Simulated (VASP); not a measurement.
Output of a VASP run:

OUTCAR:
```
 ion  position               nearest neighbor table
   1  0.000  0.000  0.000-   2 2.98   3 2.98   3 2.98   2 2.98   3 2.98   2 2.98
   2  0.333  0.667  0.249-   1 2.98   1 2.98   1 2.98
   3  0.667  0.333  0.751-   1 2.98   1 2.98   1 2.98
  LATTYP: Found a hexagonal cell.
 ALAT       =     4.2418608965
 C/A-ratio  =     1.6167515010
 Subroutine PRICEL returns:
 Original cell was already a primitive cell.
 Subroutine GETGRP returns: Found 12 space group operations
The static configuration has the point symmetry D_3d.
The dynamic configuration has the point symmetry D_3d.
 Subroutine INISYM returns: Found 12 space group operations
 Subroutine IBZKPT returns following result:
 Found     17 irreducible k-points:

 Following reciprocal coordinates:
            Coordinates               Weight
  0.000000  0.000000  0.000000      1.000000
  0.166667 -0.000000  0.000000      6.000000
  0.333333  0.000000  0.000000      6.000000
  0.500000 -0.000000  0.000000      3.000000
  0.166667  0.166667  0.000000      6.000000
  0.333333  0.166667  0.000000     12.000000
  0.333333  0.333333  0.000000      2.000000
  0.000000  0.000000  0.333333      2.000000
  0.166667 -0.000000  0.333333      6.000000
 -0.000000  0.166667  0.333333      6.000000
  0.333333  0.000000  0.333333      6.000000
  0.000000  0.333333  0.333333      6.000000
  0.500000 -0.000000  0.333333      6.000000
  0.166667  0.166667  0.333333     12.000000
  0.333333  0.166667  0.333333     12.000000
 -0.166667  0.500000  0.333333     12.000000
  0.333333  0.333333  0.333333      4.000000
   k-points           NKPTS =     17   k-points in BZ     NKDIM =     17   number of bands    NBANDS=     17
   number of dos      NEDOS =    301   number of ions     NIONS =      3
   total plane-waves  NPLWV =  55296
   dimension x,y,z NGX =    32 NGY =   32 NGZ =   54
   dimension x,y,z NGXF=    64 NGYF=   64 NGZF=  108
   ions per type =               1   2
   PREC   = accura    normal or accurate (medium, high low for compatibility)
   ISTART =      0    job   : 0-new  1-cont  2-samecut
   ICHARG =      2    charge: 1-file 2-atom 10-const
   ISPIN  =      1    spin polarized calculation?
   LNONCOLLINEAR =      F non collinear calculations
   LSORBIT =      F    spin-orbit coupling
   INIWAV =      1    electr: 0-lowe 1-rand  2-diag
   ENCUT  =  520.0 eV  38.22 Ry    6.18 a.u.   7.89  7.89 12.75*2*pi/ulx,y,z
   NELM   =    100;   NELMIN=  2; NELMDL= -5     # of ELM steps
   EDIFF  = 0.1E-05   stopping-criterion for ELM
   LREAL  =      F    real-space projection
   NLSPLINE    = F    spline interpolate recip. space projectors
   LMAXMIX     =    4 max onsite mixed and CHGCAR
   VOSKOWN=      0    Vosko Wilk Nusair interpolation
   EDIFFG = -.2E-01   stopping-criterion for IOM
   NSW    =     60    number of steps for IOM
   NBLOCK =      1;   KBLOCK =     60    inner block; outer block
   IBRION =      2    ionic relax: 0-MD 1-quasi-New 2-CG
   NFREE  =      1    steps in history (QN), initial steepest desc. (CG)
   ISIF   =      3    stress and relaxation
   ISYM   =      2    0-nonsym 1-usesym 2-fastsym
   TEIN   =    0.0    initial temperature
   TEBEG  =    0.0;   TEEND  =   0.0 temperature during run
   SMASS  =  -3.00    Nose mass-parameter (am)
   PSTRESS=    0.0 pullay stress
   NELECT =      26.0000    total number of electrons
   EFERMI =   0.00;   METHOD = LEGACY
   ISMEAR =     0;   SIGMA  =   0.05  broadening in eV -4-tet -1-fermi 0-gaus
   IALGO  =     38    algorithm
   LDIAG  =      T    sub-space diagonalisation (order eigenvalues)
   IMIX   =      4    mixing-type and parameters
     AMIX     =   0.40;   BMIX     =  1.00
     AMIX_MAG =   1.60;   BMIX_MAG =  1.00
     AMIN     =   0.10
   METAGGA = SCAN    functional components
   VOSKOWN =     0    Vosko Wilk Nusair interpolation
   LHFCALC =     F    Hartree Fock is set to
   LHFONE  =     F    Hartree Fock one center treatment
   AEXX    =    0.0000 exact exchange contribution
...
```

**OSZICAR**
```
...
DAV:   1    -0.105743030456E+03   -0.13891E-02   -0.68473E-02   578   0.202E+00    0.260E-01
DAV:   2    -0.105742930352E+03    0.10010E-03   -0.37296E-03   583   0.686E-01    0.859E-02
DAV:   3    -0.105742799373E+03    0.13098E-03   -0.25036E-04   618   0.153E-01    0.632E-02
DAV:   4    -0.105742554565E+03    0.24481E-03   -0.17452E-04   586   0.128E-01    0.231E-02
DAV:   5    -0.105742503247E+03    0.51318E-04   -0.10426E-04   580   0.119E-01    0.942E-03
DAV:   6    -0.105742514970E+03   -0.11722E-04   -0.32335E-05   580   0.661E-02    0.635E-03
DAV:   7    -0.105742510901E+03    0.40684E-05   -0.25043E-06   587   0.199E-02    0.156E-03
DAV:   8    -0.105742513924E+03   -0.30230E-05   -0.26899E-07   346   0.686E-03    0.102E-03
DAV:   9    -0.105742515284E+03   -0.13600E-05   -0.58070E-07   434   0.107E-02    0.669E-04
DAV:  10    -0.105742516638E+03   -0.13542E-05   -0.32789E-07   433   0.821E-03    0.416E-04
DAV:  11    -0.105742516194E+03    0.44453E-06   -0.51998E-08   289   0.290E-03
   5 F= -.10574252E+03 E0= -.10574252E+03  d E =-.875235E-03
       N       E                     dE             d eps       ncg     rms          rms(c)
DAV:   1    -0.105748804086E+03   -0.62874E-02   -0.61525E-01   578   0.606E+00    0.791E-01
DAV:   2    -0.105746324036E+03    0.24801E-02   -0.33738E-02   583   0.205E+00    0.260E-01
DAV:   3    -0.105745702620E+03    0.62142E-03   -0.22099E-03   618   0.458E-01    0.192E-01
DAV:   4    -0.105744459892E+03    0.12427E-02   -0.16148E-03   584   0.396E-01    0.721E-02
DAV:   5    -0.105744502154E+03   -0.42262E-04   -0.98448E-04   579   0.371E-01    0.283E-02
DAV:   6    -0.105744620520E+03   -0.11837E-03   -0.30973E-04   580   0.209E-01    0.195E-02
DAV:   7    -0.105744628596E+03   -0.80754E-05   -0.26618E-05   651   0.659E-02    0.490E-03
DAV:   8    -0.105744638195E+03   -0.95996E-05   -0.24947E-06   518   0.220E-02    0.317E-03
DAV:   9    -0.105744643758E+03   -0.55629E-05   -0.60631E-06   580   0.347E-02    0.212E-03
DAV:  10    -0.105744648350E+03   -0.45920E-05   -0.40146E-06   579   0.300E-02    0.151E-03
DAV:  11    -0.105744646870E+03    0.14799E-05   -0.98426E-07   446   0.144E-02    0.374E-04
DAV:  12    -0.105744647094E+03   -0.22381E-06   -0.10162E-07   294   0.387E-03
   6 F= -.10574465E+03 E0= -.10574465E+03  d E =-.300614E-02
       N       E                     dE             d eps       ncg     rms          rms(c)
DAV:   1    -0.105760904828E+03   -0.16258E-01   -0.24463E+00   578   0.121E+01    0.161E+00
DAV:   2    -0.105751153430E+03    0.97514E-02   -0.13434E-01   583   0.406E+00    0.528E-01
DAV:   3    -0.105749455329E+03    0.16981E-02   -0.86841E-03   618   0.909E-01    0.391E-01
DAV:   4    -0.105745267963E+03    0.41874E-02   -0.66332E-03   582   0.821E-01    0.148E-01
DAV:   5    -0.105745903080E+03   -0.63512E-03   -0.42459E-03   578   0.774E-01    0.562E-02
DAV:   6    -0.105746555984E+03   -0.65290E-03   -0.13999E-03   578   0.448E-01    0.400E-02
DAV:   7    -0.105746682229E+03   -0.12625E-03   -0.13858E-04   636   0.151E-01    0.976E-03
DAV:   8    -0.105746700994E+03   -0.18764E-04   -0.12873E-05   597   0.502E-02    0.638E-03
DAV:   9    -0.105746717019E+03   -0.16025E-04   -0.23716E-05   582   0.694E-02    0.399E-03
DAV:  10    -0.105746726419E+03   -0.94001E-05   -0.15134E-05   579   0.575E-02    0.307E-03
DAV:  11    -0.105746723342E+03    0.30767E-05   -0.32761E-06   580   0.258E-02    0.562E-04
DAV:  12    -0.105746723277E+03    0.64967E-07   -0.39870E-07   447   0.829E-03
   7 F= -.10574672E+03 E0= -.10574672E+03  d E =-.508232E-02
```

### OUTCAR
```
------------------------ aborting loop because EDIFF is reached ----------------------------------------
  FORCE on cell =-STRESS in cart. coord.  units (eV):
  Direction    XX          YY          ZZ          XY          YZ          ZX
  --------------------------------------------------------------------------------------
  Total       -0.0108077     -0.0108077      0.0186842     -0.0000000      0.0000000      0.0000000
  in kB       -0.1547583     -0.1547583      0.2675432     -0.0000000      0.0000000      0.0000000
  external PRESSURE =      -0.0139911 kB  Pullay stress =       0.0000000 kB
  volume of cell :      111.89
      direct lattice vectors                 reciprocal lattice vectors
     2.139054329 -3.704951074 -0.000000000     0.233748154 -0.134954549 -0.000000000
     2.139054329  3.704951074  0.000000000     0.233748154  0.134954549  0.000000000
    -0.000000000 -0.000000000  7.059221643    -0.000000000 -0.000000000  0.141658677
 POSITION                                       TOTAL-FORCE (eV/Angst)
 -----------------------------------------------------------------------------------
      2.13905     -3.70495     -0.00000         0.000000      0.000000      0.000000
      2.13905      1.23499      1.71653         0.000000      0.000000     -0.017185
      2.13905     -1.23499      5.34269        -0.000000     -0.000000      0.017185
 -----------------------------------------------------------------------------------
    total drift:                               -0.000000     -0.000000     -0.000000
  FREE ENERGIE OF THE ION-ELECTRON SYSTEM (eV)
  ---------------------------------------------------
  free  energy   TOTEN  =      -105.7467232774 eV

  energy  without entropy=     -105.7467232774  energy(sigma->0) =     -105.74672328

 reached required accuracy - stopping structural energy minimisation
```
(Selected blocks of OUTCAR.)

### POSCAR
```
CdI2
1
    2.1209303234    -3.6735593678     0.0000000000
    2.1209303234     3.6735593678    -0.0000000000
    0.0000000000     0.0000000000     6.8580349715
Cd I
1 2
Direct
  0.0000000000   0.0000000000   0.0000000000
  0.3333330000   0.6666670000   0.2485824718
  0.6666670000   0.3333330000   0.7514175282
```

**Question.** Write an INCAR and KPOINTS that could have produced this output.

**Answer.** This is not unique; one that fits is the input of the run itself, SCAN meta-GGA, plane waves, VASP's PBE PAW potentials (set 64).

### KPOINTS
```
Automatic mesh
0
Gamma
6 6 3
0 0 0
```

### INCAR
```
SYSTEM  =  CdI2
PREC  =  Accurate; ENCUT  =  520; LREAL  =  .FALSE.
LASPH  =  .TRUE.
EDIFF  =  1E-6; NELM  =  100; ALGO  =  Normal
LMAXMIX  =  4; LMIXTAU  =  .TRUE.
ISMEAR  =  0; SIGMA  =  0.05
METAGGA  =  SCAN
IBRION  =  2; NSW  =  60; ISIF  =  3
EDIFFG  =  -0.02
LWAVE  =  .FALSE.; LCHARG  =  .FALSE.
```

POTCAR, in this order: Cd I (PBE.64 set). Program: vasp_std.

Energy and stress use the plane-wave basis of the starting cell.

The compound is CdI2 in the 1T layered structure. This run relaxes it. Symmetry was kept, so distortions that lower it aren't found. The start is the result of an earlier pass.
